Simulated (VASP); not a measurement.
Calculation: PBEsol GGA, VASP's PBE PAW potentials (set 64) (plane waves; VASP 6.6.1).

A VASP calculation is set up with these files.

File POSCAR:
```
InS
1
    4.7069700000     0.0000000000     0.0000000000
    0.0000000000    10.6511500000     0.0000000000
    0.0000000000     0.0000000000     3.9549300000
In S
4 4
Direct
  0.3742500000   0.6193400000   0.5000000000
  0.6257500000   0.3806600000   0.5000000000
  0.8742500000   0.8806600000   0.0000000000
  0.1257500000   0.1193400000   0.0000000000
  0.5387100000   0.8450200000   0.5000000000
  0.4612900000   0.1549800000   0.5000000000
  0.0387100000   0.6549800000   0.0000000000
  0.9612900000   0.3450200000   0.0000000000
```

KPOINTS:
```
Automatic mesh
0
Gamma
3 2 4
0 0 0
```

**INCAR**
```
GGA=PS   # PBEsol
NELM=100   # most electronic steps
LMAXMIX=4   # l cut-off of mixed one-centre charges
PREC=Accurate
LCHARG=.False.
LWAVE=.False.
SIGMA=0.01
EDIFF=1E-6
ISIF=2   # forces and stress, cell fixed
LASPH=.True.   # aspherical one-centre terms
ISMEAR=0   # Gaussian
ALGO=Normal   # blocked Davidson
ENCUT=300   # plane-wave cut-off (eV)
SYSTEM=InS
LREAL=.False.   # projection in real space or not
```

POTCAR, in this order: In_d S (PBE.64 set). Program: vasp_std.

Output

### OUTCAR
```
 ion  position               nearest neighbor table
   1  0.374  0.619  0.500-   5 2.53   7 2.56   7 2.56   2 2.80
   2  0.626  0.381  0.500-   6 2.53   8 2.56   8 2.56   1 2.80
   3  0.874  0.881  0.000-   7 2.53   5 2.56   5 2.56   4 2.80
   4  0.126  0.119  0.000-   8 2.53   6 2.56   6 2.56   3 2.80
   5  0.539  0.845  0.500-   1 2.53   3 2.56   3 2.56
   6  0.461  0.155  0.500-   2 2.53   4 2.56   4 2.56
   7  0.039  0.655  0.000-   3 2.53   1 2.56   1 2.56
   8  0.961  0.345  0.000-   4 2.53   2 2.56   2 2.56
  LATTYP: Found a simple orthorhombic cell.
 ALAT       =     3.9549300000
 B/A-ratio  =     1.1901525438
 C/A-ratio  =     2.6931323690
 Subroutine PRICEL returns:
 Original cell was already a primitive cell.
 Subroutine GETGRP returns: Found  8 space group operations
The static configuration has the point symmetry C_2h.
 The point group associated with its full space group is D_2h.
The dynamic configuration has the point symmetry C_2h.
 Subroutine INISYM returns: Found  8 space group operations
 Subroutine IBZKPT returns following result:
 Found     12 irreducible k-points:

 Following reciprocal coordinates:
            Coordinates               Weight
...
```

### OSZICAR
```
       N       E                     dE             d eps       ncg     rms          rms(c)
DAV:   1     0.669368347169E+03    0.66937E+03   -0.25741E+04  1080   0.138E+03
DAV:   2     0.650992352467E+02   -0.60427E+03   -0.59070E+03  1103   0.402E+02
DAV:   3    -0.293483355199E+02   -0.94448E+02   -0.91924E+02  1356   0.178E+02
DAV:   4    -0.349241609356E+02   -0.55758E+01   -0.55469E+01  1344   0.418E+01
DAV:   5    -0.350990737701E+02   -0.17491E+00   -0.17482E+00  1440   0.721E+00    0.133E+01
DAV:   6    -0.336319610145E+02    0.14671E+01   -0.32781E+00  1419   0.222E+01    0.852E+00
DAV:   7    -0.336184172052E+02    0.13544E-01   -0.16023E+00  1600   0.762E+00    0.207E+00
DAV:   8    -0.335899750451E+02    0.28442E-01   -0.27269E-01  1542   0.475E+00    0.174E+00
DAV:   9    -0.335902854087E+02   -0.31036E-03   -0.26225E-02  1344   0.861E-01    0.539E-01
DAV:  10    -0.335900556580E+02    0.22975E-03   -0.41652E-03  1547   0.578E-01    0.377E-01
DAV:  11    -0.335901582287E+02   -0.10257E-03   -0.16750E-03  1536   0.393E-01    0.174E-01
DAV:  12    -0.335901319211E+02    0.26308E-04   -0.14568E-04  1488   0.114E-01    0.479E-02
DAV:  13    -0.335901347243E+02   -0.28032E-05   -0.21370E-05  1616   0.280E-02    0.473E-02
DAV:  14    -0.335901354750E+02   -0.75068E-06   -0.72753E-06  1184   0.279E-02
   1 F= -.33590135E+02 E0= -.33590135E+02  d E =-.808941E-19
```

### OUTCAR
```
------------------------ aborting loop because EDIFF is reached ----------------------------------------
  FORCE on cell =-STRESS in cart. coord.  units (eV):
  Direction    XX          YY          ZZ          XY          YZ          ZX
  --------------------------------------------------------------------------------------
  Total       -2.2044050     -2.1918883     -1.8083202     -0.0000000      0.0000000      0.0000000
  in kB      -17.8125150    -17.7113742    -14.6119842     -0.0000000      0.0000000      0.0000000
  external PRESSURE =     -16.7119578 kB  Pullay stress =       0.0000000 kB
  volume of cell :      198.28
      direct lattice vectors                 reciprocal lattice vectors
     4.706970000  0.000000000  0.000000000     0.212450897  0.000000000  0.000000000
     0.000000000 10.651150000  0.000000000     0.000000000  0.093886576  0.000000000
     0.000000000  0.000000000  3.954930000     0.000000000  0.000000000  0.252848976
  FREE ENERGIE OF THE ION-ELECTRON SYSTEM (eV)
  ---------------------------------------------------
  free  energy   TOTEN  =       -33.5901354750 eV

  energy  without entropy=      -33.5901354750  energy(sigma->0) =      -33.59013547
```
(Selected blocks of OUTCAR.)

At this cut-off the stress carries a Pulay error, which pulls relaxed volumes low.

The structure comes from a computed database's InS entry (Pnnm); how it stands against other phases isn't given here. The cell was not relaxed at this level. The k-mesh is coarse (spacing up to 0.44 per Å, 2π included), so the numbers may not be converged in it.
